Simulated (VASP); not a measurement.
Level of theory: PBE GGA, VASP's PBE PAW potentials (set 64) (plane waves; VASP).

VASP input:

File KPOINTS:
```
k-points along high-symmetry lines
10
Line-mode
Reciprocal
  0.000000   0.000000   0.000000 ! GAMMA
  0.500000   0.000000   0.000000 ! M

  0.500000   0.000000   0.000000 ! M
  0.333333   0.333333   0.000000 ! K

  0.333333   0.333333   0.000000 ! K
  0.000000   0.000000   0.000000 ! GAMMA

  0.000000   0.000000   0.000000 ! GAMMA
  0.000000   0.000000   0.500000 ! A

  0.000000   0.000000   0.500000 ! A
  0.500000   0.000000   0.500000 ! L

  0.500000   0.000000   0.500000 ! L
  0.333333   0.333333   0.500000 ! H

  0.333333   0.333333   0.500000 ! H
  0.000000   0.000000   0.500000 ! A

  0.500000   0.000000   0.500000 ! L
  0.500000   0.000000   0.000000 ! M

  0.333333   0.333333   0.500000 ! H
  0.333333   0.333333   0.000000 ! K
```

POSCAR:
```
HgS
4.454610
  0.5000000037  -0.8660253276   0.0000000000
  0.5000000037   0.8660253276   0.0000000000
  0.0000000000   0.0000000000   2.1874314711
Hg S
3 3
Direct
  0.7624364452   0.0000000000   0.6666670000
  0.0000000000   0.7624364452   0.3333330000
  0.2375635549   0.2375635549   0.0000000000
  0.4517561739   0.0000000000   0.1666670000
  0.0000000000   0.4517561739   0.8333330000
  0.5482438261   0.5482438261   0.5000000000
```

INCAR:
```
# general
SYSTEM  = HgS
PREC    = Accurate
ENCUT   = 400
LREAL   = .FALSE.   # projection in real space or not
LASPH   = .TRUE.
ICHARG  = 11   # fixed density

# electronic loop
EDIFF   = 1E-7   # SCF stop (eV)
NELM    = 100   # most electronic steps
ALGO    = Normal
LMAXMIX = 6

# smearing
ISMEAR  = 0   # Gaussian
SIGMA   = 0.05

# functional
GGA     = PE   # PBE

# output
LWAVE   = .FALSE.
LCHARG  = .FALSE.
LORBIT  = 11   # lm-projected
```

POTCAR, in this order: Hg S (PBE.64 set). Program: vasp_std. Read from the step before: CHGCAR.

The resulting files:

**OUTCAR**
```
 ion  position               nearest neighbor table
   1  0.762  0.000  0.667-   5 2.38   6 2.38   3 3.73   2 3.73
   2  0.000  0.762  0.333-   4 2.38   6 2.38   3 3.73   1 3.73
   3  0.238  0.238  0.000-   4 2.38   5 2.38   1 3.73   2 3.73
   4  0.452  0.000  0.167-   2 2.38   3 2.38
   5  0.000  0.452  0.833-   1 2.38   3 2.38
   6  0.548  0.548  0.500-   1 2.38   2 2.38
  LATTYP: Found a hexagonal cell.
 ALAT       =     4.4546097145
 C/A-ratio  =     2.1874316113
 Subroutine PRICEL returns:
 Original cell was already a primitive cell.
 Subroutine GETGRP returns: Found  6 space group operations
The static configuration has the point symmetry C_2 .
 The point group associated with its full space group is D_3 .
The dynamic configuration has the point symmetry C_2 .
 Subroutine INISYM returns: Found  6 space group operations
   k-points           NKPTS =     90   k-points in BZ     NKDIM =     90   number of bands    NBANDS=     32
   number of dos      NEDOS =    301   number of ions     NIONS =      6
   total plane-waves  NPLWV =  57600
   dimension x,y,z NGX =    30 NGY =   30 NGZ =   64
   dimension x,y,z NGXF=    60 NGYF=   60 NGZF=  128
   ions per type =               3   3
   PREC   = accura    normal or accurate (medium, high low for compatibility)
   ISTART =      0    job   : 0-new  1-cont  2-samecut
...
```

File OSZICAR:
```
       N       E                     dE             d eps       ncg     rms          rms(c)
DAV:   1     0.335571182785E+03    0.33557E+03   -0.22347E+04  5760   0.123E+03
DAV:   2     0.577255718189E+01   -0.32980E+03   -0.32348E+03  6576   0.323E+02
DAV:   3    -0.130896037115E+02   -0.18862E+02   -0.18783E+02  7032   0.753E+01
DAV:   4    -0.133198224911E+02   -0.23022E+00   -0.22999E+00  6400   0.844E+00
DAV:   5    -0.133240287157E+02   -0.42062E-02   -0.42055E-02  7080   0.112E+00
DAV:   6    -0.133241529117E+02   -0.12420E-03   -0.12419E-03  6648   0.184E-01
DAV:   7    -0.133241575502E+02   -0.46384E-05   -0.46383E-05  7120   0.322E-02
DAV:   8    -0.133241577391E+02   -0.18895E-06   -0.18901E-06  5944   0.610E-03
DAV:   9    -0.133241577480E+02   -0.88494E-08   -0.87778E-08  5368   0.129E-03
   1 F= -.13324158E+02 E0= -.13324158E+02  d E =-.295590E-14
```

**OUTCAR**
```
 val. band max:        0.7875678123   @ k =   0.0000   0.0000   0.3333

 cond. band min:       2.5468998203   @ k =   0.0000   0.0000   0.0000



 k-point     1 :       0.0000    0.0000    0.0000
  band No.  band energies     occupation
      1     -11.8288      2.00000
      2     -10.9775      2.00000
      3     -10.9774      2.00000
      4      -6.0551      2.00000
      5      -6.0551      2.00000
      6      -5.5593      2.00000
      7      -5.5115      2.00000
      8      -5.5115      2.00000
      9      -5.2998      2.00000
     10      -5.1531      2.00000
     11      -5.0752      2.00000
     12      -5.0752      2.00000
     13      -4.8635      2.00000
     14      -4.8635      2.00000
     15      -4.8338      2.00000
     16      -4.8338      2.00000
     17      -4.7504      2.00000
     18      -4.7421      2.00000
     19      -2.7979      2.00000
     20      -2.7979      2.00000
     21      -0.9092      2.00000
     22      -0.7635      2.00000
     23      -0.4226      2.00000
     24      -0.4226      2.00000
     25       0.6892      2.00000
     26       0.7589      2.00000
     27       0.7589      2.00000
     28       2.5469      0.00000
     29       4.2705      0.00000
     30       4.2705      0.00000
     31       5.4629      0.00000
     32       5.4629      0.00000

 k-point     2 :       0.0556    0.0000    0.0000
  band No.  band energies     occupation
      1     -11.8198      2.00000
      2     -10.9772      2.00000
      3     -10.9743      2.00000
      4      -6.0592      2.00000
      5      -6.0564      2.00000
      6      -5.5530      2.00000
      7      -5.5087      2.00000
      8      -5.5012      2.00000
      9      -5.2982      2.00000
     10      -5.1470      2.00000
     11      -5.0735      2.00000
     12      -5.0728      2.00000
     13      -4.8641      2.00000
     14      -4.8628      2.00000
     15      -4.8363      2.00000
     16      -4.8314      2.00000
     17      -4.7502      2.00000
...
```

The density is held fixed in this step, so its total energy and stress have no physical meaning. Without a dispersion term in the relaxation, distances and binding between the weakly bound layers, chains or molecules are unreliable, and so is what depends on them. Unless said otherwise, spin-orbit coupling is left out, though it shifts the bands of the heavy elements here.

The compound is HgS in the cinnabar structure. It was relaxed first, which changed the volume by +19 %.
